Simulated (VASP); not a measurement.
Data:

```xyz
2
Lattice="0.0000 2.0339 2.0339 2.0339 0.0000 2.0339 2.0339 2.0339 0.0000" Properties=species:S:1:pos:R:3 pbc="T T T"
O      0.0000     0.0000     0.0000
V      2.0339     2.0339     2.0339
```
Starting moments (μB, in the order of the record's atoms O V): 0.0 2.0.

Calculation: r2SCAN meta-GGA, VASP's PBE PAW potentials (set 64) (plane waves; VASP). Settings: 520 eV cut-off, 10×10×10 Γ-centred mesh, Gaussian smearing of 0.050 eV, potentials O V_sv.

Energy and stress use the plane-wave basis of the starting cell. The moments were started parallel, and other spin orders were not tried in this run.

Problem. The ions, cell shape and volume are relaxed. Which structure does the run end with?

Solution. 
```xyz
2
Lattice="0.0000 2.1813 2.1813 2.1813 0.0000 2.1813 2.1813 2.1813 0.0000" Properties=species:S:1:pos:R:3 pbc="T T T"
O      0.0000     0.0000     0.0000
V      2.1813     2.1813     2.1813
```
Space group Fm-3m (225), at a tolerance of 0.03 Å. The cell ends with 2.93 μB, on the sites 0.08 2.61 μB.

Problem. How do energy and volume change from the first to the last step?

Solution. The energy (σ→0) changes by -254.8 meV/atom and the volume by +23.4 %, in 7 ionic steps.

```tsv
step	E(σ→0) (eV)	max force (eV/Å)	pressure (GPa)	volume (Å³)
1	-23.5837	0.000	47.59	16.83
2	-23.8933	0.000	-20.20	23.68
3	-24.0934	0.000	0.21	20.74
4	-24.0932	0.000	-0.63	20.82
5	-24.0933	0.000	0.50	20.71
6	-24.0934	0.000	0.20	20.74
7	-24.0933	0.000	0.00	20.76
```

The structure comes from a measured VO entry (Fm-3m) of the Crystallography Open Database, whose conditions weren't checked. This run relaxes it. Symmetry was kept, so distortions that lower it aren't found.
